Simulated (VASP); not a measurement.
Output of a VASP run:

**OSZICAR**
```
       N       E                     dE             d eps       ncg     rms          rms(c)
DAV:   1     0.487572603727E+03    0.48757E+03   -0.28743E+04  2508   0.157E+03
DAV:   2    -0.134695283010E+02   -0.50104E+03   -0.49016E+03  2682   0.430E+02
DAV:   3    -0.445029059572E+02   -0.31033E+02   -0.30534E+02  2971   0.883E+01
DAV:   4    -0.451216672640E+02   -0.61876E+00   -0.61719E+00  2820   0.118E+01
DAV:   5    -0.451309259579E+02   -0.92587E-02   -0.92566E-02  2879   0.134E+00    0.356E+01
DAV:   6    -0.438937929604E+02    0.12371E+01   -0.64048E+00  2911   0.157E+01    0.117E+01
DAV:   7    -0.437956729015E+02    0.98120E-01   -0.45787E+00  2633   0.102E+01    0.778E+00
DAV:   8    -0.435248427463E+02    0.27083E+00   -0.14138E+00  2749   0.663E+00    0.191E+00
DAV:   9    -0.435296429721E+02   -0.48002E-02   -0.84420E-02  2977   0.141E+00    0.106E+00
DAV:  10    -0.435242070257E+02    0.54359E-02   -0.32423E-02  2868   0.111E+00    0.111E-01
DAV:  11    -0.435242390287E+02   -0.32003E-04   -0.11503E-03  2890   0.203E-01    0.448E-02
DAV:  12    -0.435242310605E+02    0.79682E-05   -0.79248E-05  2772   0.458E-02    0.223E-02
DAV:  13    -0.435242288500E+02    0.22105E-05   -0.24041E-05  3104   0.287E-02    0.931E-03
DAV:  14    -0.435242286488E+02    0.20118E-06   -0.20083E-06  1883   0.954E-03
   1 F= -.26391879E+02 E0= -.26391920E+02  d E =-.263919E+02
       N       E                     dE             d eps       ncg     rms          rms(c)
DAV:   1    -0.435788234533E+02   -0.54595E-01   -0.16406E-01  2405   0.331E+00    0.960E-01
DAV:   2    -0.435750081296E+02    0.38153E-02   -0.53820E-02  2745   0.145E+00    0.286E-01
DAV:   3    -0.435731274256E+02    0.18807E-02   -0.16371E-02  2628   0.618E-01    0.195E-01
DAV:   4    -0.435727768519E+02    0.35057E-03   -0.15807E-03  2762   0.266E-01    0.337E-02
DAV:   5    -0.435727718825E+02    0.49694E-05   -0.18970E-04  3046   0.775E-02    0.458E-02
DAV:   6    -0.435727691993E+02    0.26832E-05   -0.45730E-05  2810   0.383E-02    0.151E-02
DAV:   7    -0.435727682867E+02    0.91259E-06   -0.66223E-06  2788   0.184E-02
   2 F= -.26391297E+02 E0= -.26391355E+02  d E =0.582013E-03
       N       E                     dE             d eps       ncg     rms          rms(c)
DAV:   1    -0.435425853149E+02    0.30184E-01   -0.77146E-02  2398   0.227E+00    0.665E-01
DAV:   2    -0.435407496742E+02    0.18356E-02   -0.24247E-02  2724   0.982E-01    0.192E-01
DAV:   3    -0.435399275623E+02    0.82211E-03   -0.73466E-03  2628   0.415E-01    0.133E-01
DAV:   4    -0.435397575441E+02    0.17002E-03   -0.76248E-04  2741   0.185E-01    0.235E-02
DAV:   5    -0.435397558200E+02    0.17241E-05   -0.86625E-05  3025   0.528E-02    0.326E-02
DAV:   6    -0.435397542747E+02    0.15453E-05   -0.22901E-05  2767   0.266E-02    0.991E-03
DAV:   7    -0.435397538499E+02    0.42486E-06   -0.33335E-06  1928   0.131E-02
   3 F= -.26392031E+02 E0= -.26392077E+02  d E =-.151494E-03
```

File OUTCAR:
```
------------------------ aborting loop because EDIFF is reached ----------------------------------------
  FORCE on cell =-STRESS in cart. coord.  units (eV):
  Direction    XX          YY          ZZ          XY          YZ          ZX
  --------------------------------------------------------------------------------------
  Total       17.0410425     17.0410772     17.1706315     -0.0000000     -0.0000000      0.0000000
  in kB      298.1336237    298.1342293    300.4007863     -0.0000000     -0.0000000      0.0000000
  external PRESSURE =      -1.1104536 kB  Pullay stress =     300.0000000 kB
  volume of cell :       91.58
      direct lattice vectors                 reciprocal lattice vectors
     1.524094514 -2.639811814  0.000000000     0.328063644 -0.189407441  0.000000000
     1.524094514  2.639811814 -0.000000000     0.328063644  0.189407441 -0.000000000
     0.000000000  0.000000000 11.381013031     0.000000000  0.000000000  0.087865641
  FREE ENERGIE OF THE ION-ELECTRON SYSTEM (eV)
  ---------------------------------------------------
  free  energy   TOTEN  =       -43.5397538499 eV

  energy  without entropy=      -43.5398922502  energy(sigma->0) =      -43.53979998
  enthalpy is  TOTEN    =       -26.3920309666 eV   P V=       17.1477228833

 reached required accuracy - stopping structural energy minimisation
```
(Selected blocks of OUTCAR.)

POSCAR:
```
MoSe2
1
    1.5240255167    -2.6396920949     0.0000000000
    1.5240255167     2.6396920949     0.0000000000
    0.0000000000    -0.0000000000    11.3718399569
Mo Se
2 4
Direct
  0.3333330000   0.6666670000   0.2500000000
  0.6666670000   0.3333330000   0.7500000000
  0.3333330000   0.6666670000   0.8976573308
  0.6666670000   0.3333330000   0.3976573308
  0.6666670000   0.3333330000   0.1023426692
  0.3333330000   0.6666670000   0.6023426692
```

Task: Write an INCAR and KPOINTS that could have produced this output.

Result: Several could match; the one computed here: the input of the run itself, LDA (Ceperley-Alder, Perdew-Zunger), plane waves, VASP's LDA PAW potentials (set 64).

**KPOINTS**
```
Automatic mesh
0
Gamma
  12 12 3
0 0 0
```

**INCAR**
```
SYSTEM = MoSe2
PREC = Accurate
ENCUT = 500
EDIFF = 1E-6
NELM = 100
ALGO = Normal
LREAL = .FALSE.
LASPH = .TRUE.
ISMEAR = 1
SIGMA = 0.1
LMAXMIX = 4
LWAVE = .FALSE.
LCHARG = .FALSE.
IBRION = 2
ISIF = 3
NSW = 40
EDIFFG = -0.02
PSTRESS = 300
```

POTCAR, in this order: Mo_sv Se (LDA.64 set). Program: vasp_std.

The compound is MoSe2 in the 2H layered structure. This run relaxes it under an external pressure of 30 GPa. Symmetry was kept, so distortions that lower it aren't found.
